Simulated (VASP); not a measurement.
These are PBEsol GGA, VASP's PBE PAW potentials (set 64) (plane waves; VASP) values and carry that method's errors.

Input for VASP

**INCAR**
```
SYSTEM=Tb
PREC=Accurate; ENCUT=300; LREAL=.False.
LASPH=.True.
EDIFF=1E-6; NELM=100; ALGO=Normal
LMAXMIX=6
ISMEAR=0; SIGMA=0.2
GGA=PS
ISPIN=2
ISIF=2
LWAVE=.False.; LCHARG=.False.; LORBIT=11
```

File POSCAR:
```
Tb
1.0
  3.6842320000   0.0000000000   0.0000000000
 -1.8421160000   3.1906380000   0.0000000000
  0.0000000000   0.0000000000   5.6193550000
Tb
2
Cartesian
 -0.0000018421   2.1270930635   1.4048387500
  1.8421178421   1.0635449365   4.2145162500
```

### KPOINTS
```
Automatic mesh
0
Gamma
 10 10 6
```

POTCAR, in this order: Tb (PBE.64 set). Program: vasp_std. The INCAR's line for the spin-polarised start is left out here.

Output

File OSZICAR:
```
       N       E                     dE             d eps       ncg     rms          rms(c)
DAV:   1     0.247895481670E+03    0.24790E+03   -0.10853E+04  7889   0.234E+03
DAV:   2     0.277969080442E+02   -0.22010E+03   -0.20137E+03  7782   0.268E+02
DAV:   3    -0.106377365245E+02   -0.38435E+02   -0.36572E+02  8168   0.111E+02
DAV:   4    -0.176649330095E+02   -0.70272E+01   -0.69748E+01 12744   0.407E+01
DAV:   5    -0.180078618946E+02   -0.34293E+00   -0.34117E+00 10052   0.112E+01    0.654E+01
DAV:   6    -0.476210349331E+02   -0.29613E+02   -0.18433E+02  6943   0.167E+02    0.184E+02
DAV:   7    -0.233127741147E+02    0.24308E+02   -0.16293E+01  7066   0.329E+01    0.113E+02
DAV:   8    -0.219972463651E+02    0.13155E+01   -0.31705E+01  7990   0.392E+01    0.543E+01
DAV:   9    -0.205375167343E+02    0.14597E+01   -0.24024E+00 11553   0.141E+01    0.629E+01
DAV:  10    -0.229217528609E+02   -0.23842E+01   -0.15775E+00  8737   0.158E+01    0.562E+01
DAV:  11    -0.225730663108E+02    0.34869E+00   -0.24667E-01 11683   0.347E+00    0.510E+01
DAV:  12    -0.195812852092E+02    0.29918E+01   -0.10391E+01  7304   0.358E+01    0.107E+01
DAV:  13    -0.196248773748E+02   -0.43592E-01   -0.45464E-01 10689   0.579E+00    0.111E+01
DAV:  14    -0.196202556504E+02    0.46217E-02   -0.48391E-02  9891   0.106E+00    0.103E+01
DAV:  15    -0.196195516181E+02    0.70403E-03   -0.38791E-03 11432   0.501E-01    0.875E+00
DAV:  16    -0.196607130612E+02   -0.41161E-01   -0.64486E-02  8787   0.253E+00    0.763E+00
DAV:  17    -0.196309205280E+02    0.29793E-01   -0.29122E-02  8764   0.268E+00    0.736E+00
DAV:  18    -0.196414487844E+02   -0.10528E-01   -0.48751E-02  9636   0.181E+00    0.749E+00
DAV:  19    -0.196432269622E+02   -0.17782E-02   -0.36388E-03  9869   0.111E+00    0.771E+00
DAV:  20    -0.196301535710E+02    0.13073E-01   -0.86801E-03  9832   0.952E-01    0.672E+00
DAV:  21    -0.196229982083E+02    0.71554E-02   -0.77414E-03 10885   0.641E-01    0.538E+00
DAV:  22    -0.196246541987E+02   -0.16560E-02   -0.29605E-03 10442   0.344E-01    0.492E+00
DAV:  23    -0.196243428303E+02    0.31137E-03   -0.41449E-03 10014   0.566E-01    0.399E+00
DAV:  24    -0.196225804376E+02    0.17624E-02   -0.15330E-03  9955   0.482E-01    0.319E+00
DAV:  25    -0.196213125796E+02    0.12679E-02   -0.15931E-03  9540   0.493E-01    0.261E+00
DAV:  26    -0.196207249115E+02    0.58767E-03   -0.19288E-03 10679   0.499E-01    0.130E+00
DAV:  27    -0.196207858035E+02   -0.60892E-04   -0.11236E-03 10547   0.556E-01    0.389E-01
DAV:  28    -0.196208970119E+02   -0.11121E-03   -0.24246E-04 10980   0.114E-01    0.497E-01
DAV:  29    -0.196208779120E+02    0.19100E-04   -0.27023E-05 10030   0.558E-02    0.377E-01
DAV:  30    -0.196208500608E+02    0.27851E-04   -0.31846E-05  9226   0.688E-02    0.224E-01
DAV:  31    -0.196208343707E+02    0.15690E-04   -0.77421E-05  9887   0.996E-02    0.893E-02
DAV:  32    -0.196208109821E+02    0.23389E-04   -0.14891E-05 10025   0.341E-02    0.463E-02
DAV:  33    -0.196208024312E+02    0.85509E-05   -0.65827E-06  7212   0.377E-02    0.107E-01
DAV:  34    -0.196208007399E+02    0.16912E-05   -0.27793E-06  4603   0.179E-02    0.665E-02
DAV:  35    -0.196208046256E+02   -0.38857E-05   -0.12940E-06  4809   0.112E-02    0.350E-02
DAV:  36    -0.196208089459E+02   -0.43203E-05   -0.83514E-07  4001   0.838E-03    0.170E-02
DAV:  37    -0.196208093856E+02   -0.43970E-06   -0.57305E-07  3528   0.688E-03
   1 F= -.19620809E+02 E0= -.19469998E+02  d E =-.301622E+00  mag=    12.0234
```

### OUTCAR
```
------------------------ aborting loop because EDIFF is reached ----------------------------------------
  FORCE on cell =-STRESS in cart. coord.  units (eV):
  Direction    XX          YY          ZZ          XY          YZ          ZX
  --------------------------------------------------------------------------------------
  Total       -1.4750490     -1.4750485     -0.5742457      0.0000000     -0.0000000      0.0000000
  in kB      -35.7771762    -35.7771649    -13.9282761      0.0000000     -0.0000000      0.0000000
  external PRESSURE =     -28.4942057 kB  Pullay stress =       0.0000000 kB
  volume of cell :       66.06
      direct lattice vectors                 reciprocal lattice vectors
     3.684232000  0.000000000  0.000000000     0.271426989  0.156708470  0.000000000
    -1.842116000  3.190638000  0.000000000     0.000000000  0.313416940  0.000000000
     0.000000000  0.000000000  5.619355000     0.000000000  0.000000000  0.177956367
 POSITION                                       TOTAL-FORCE (eV/Angst)
 -----------------------------------------------------------------------------------
     -0.00000      2.12709      1.40484         0.000000      0.000000      0.000000
      1.84212      1.06354      4.21452        -0.000000      0.000000      0.000000
 -----------------------------------------------------------------------------------
    total drift:                               -0.001662      0.000959     -0.000020
  FREE ENERGIE OF THE ION-ELECTRON SYSTEM (eV)
  ---------------------------------------------------
  free  energy   TOTEN  =       -19.6208093856 eV

  energy  without entropy=      -19.3191873129  energy(sigma->0) =      -19.46999835

 total charge

# of ion       s       p       d       f       tot
--------------------------------------------------
    1        2.082   5.571   0.486   8.138  16.277
    2        2.082   5.571   0.486   8.138  16.277
--------------------------------------------------
tot          4.164  11.141   0.973  16.276  32.554

 magnetization (x)

# of ion       s       p       d       f       tot
--------------------------------------------------
    1        0.002  -0.033   0.099   5.669   5.737
    2        0.002  -0.033   0.099   5.669   5.737
--------------------------------------------------
tot          0.005  -0.065   0.198  11.337  11.474
```
(Selected blocks of OUTCAR.)

At this cut-off the stress carries a Pulay error, which pulls relaxed volumes low. The run starts ferromagnetic, with 6 μB on each atom, and has no spin–orbit coupling. The 4f electrons are in the valence without a Hubbard U, so partly filled 4f bands lie at the Fermi level. In real Tb the 4f shell is localised, away from the Fermi level, so the energy and stress here rest on a poor description of it.

The structure comes from a computed database's Tb entry; how it stands against other phases isn't given here. The cell was not relaxed at this level.
